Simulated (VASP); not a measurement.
These are PBEsol GGA, VASP's PBE PAW potentials (set 64) (plane waves; VASP) values and carry that method's errors.

VASP input:

**KPOINTS**
```
kpoints
0
G
  8 8 8
0 0 0
```

**INCAR**
```
ALGO  =  Normal
EDIFF  =  1E-6
EDIFFG  =  -0.02
ENCUT  =  500
GGA  =  PS
IBRION  =  2
ISIF  =  3
ISMEAR  =  0
LASPH  =  .True.
LCHARG  =  .False.
LREAL  =  .False.
LWAVE  =  .False.
NELM  =  100
NSW  =  40
PREC  =  Accurate
PSTRESS  =  200
SIGMA  =  0.05
SYSTEM  =  KCl
```

File POSCAR:
```
KCl
1
    0.0000000000     2.8529922595     2.8529922595
    2.8529922595     0.0000000000     2.8529922595
    2.8529922595     2.8529922595     0.0000000000
K Cl
1 1
Direct
  0.0000000000   0.0000000000   0.0000000000
  0.5000000000   0.5000000000   0.5000000000
```

POTCAR, in this order: K_sv Cl (PBE.64 set). Program: vasp_std.

Energy and stress use the plane-wave basis of the starting cell.

Q: Predict the energy per atom (σ→0), volume per atom, band gap (on the k-mesh).

A: 
```json
{
 "energy per atom (σ→0)": "-298.2 kJ/mol of atoms",
 "band gap (on the k-mesh)": "5.47 eV",
 "volume_per_atom": "20.51 Å³/atom"
}
```

OSZICAR:
```
...
DAV:   2    -0.634438766963E+01    0.57607E+00   -0.15851E+00   924   0.123E+01    0.309E+00
DAV:   3    -0.617895349571E+01    0.16543E+00   -0.41737E-01  1240   0.591E+00    0.268E+00
DAV:   4    -0.618048859012E+01   -0.15351E-02   -0.20673E-02  1308   0.906E-01    0.124E+00
DAV:   5    -0.618241733422E+01   -0.19287E-02   -0.20290E-02  1164   0.862E-01    0.242E-01
DAV:   6    -0.618223695006E+01    0.18038E-03   -0.36174E-04   980   0.185E-01    0.107E-01
DAV:   7    -0.618221124440E+01    0.25706E-04   -0.20220E-04  1184   0.108E-01    0.235E-02
DAV:   8    -0.618221202172E+01   -0.77732E-06   -0.59025E-06   844   0.323E-02
   3 F= -.10628920E+01 E0= -.10628920E+01  d E =-.188542E+00
```

With PSTRESS set, F and E0 in the last line of OSZICAR include the pressure–volume term, so they are enthalpies per cell; the energy per atom above leaves that term out.

The compound is KCl in the rock salt structure. This run relaxes it under an external pressure of 20 GPa, where real KCl has the CsCl structure instead, so these values are for a phase that isn't the stable one. Symmetry was kept, so distortions that lower it aren't found.
